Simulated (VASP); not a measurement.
Here is the system:

```
Sn
1.0
    0.00000     3.44001     3.44001
    3.44001     0.00000     3.44001
    3.44001     3.44001     0.00000
Sn
2
Direct
  0.00000   0.00000   0.00000
  0.25000   0.25000   0.25000
```

All values below come from vdW-DF2, VASP's PBE PAW potentials (set 64) (plane waves; VASP). Numerical set-up: 520 eV cut-off, 10×10×10 Γ-centred mesh, tetrahedra with Blöchl corrections, potentials Sn_d.

Unless said otherwise, spin-orbit coupling is left out, though it shifts the bands of the heavy elements here.

Q: Tabulate the total density of states (states/eV per cell) against energy (eV; zero at the valence-band maximum or, without a gap, the Fermi level).

A: 
(E (eV), DOS (states/eV)): (-10.00, 0.00); (-9.66, 0.00); (-9.32, 0.34); (-8.98, 0.59); (-8.64, 0.84); (-8.30, 1.34); (-7.97, 1.29); (-7.63, 0.98); (-7.29, 0.51); (-6.95, 0.07); (-6.50, 0.76); (-6.16, 1.00); (-5.83, 1.31); (-5.49, 0.75); (-5.15, 0.54); (-4.81, 0.39); (-4.47, 0.30); (-4.13, 0.23); (-3.79, 0.17); (-3.46, 0.13); (-3.12, 0.08); (-2.78, 0.06); (-2.44, 2.30); (-2.10, 1.68); (-1.76, 2.42); (-1.43, 2.13); (-1.09, 1.91); (-0.75, 1.29); (-0.41, 0.58); (-0.07, 0.28); (0.38, 0.37); (0.72, 0.72); (1.05, 1.28); (1.39, 2.48); (1.73, 1.36); (2.07, 0.98); (2.41, 1.17); (2.75, 1.39); (3.08, 2.64); (3.42, 1.36)
Within 2 eV below the Fermi level the largest weight inside VASP's projection spheres is Sn p.

The compound is Sn in the diamond structure, grey tin, stable below 13 °C. It was relaxed first, which changed the volume by +19 %.
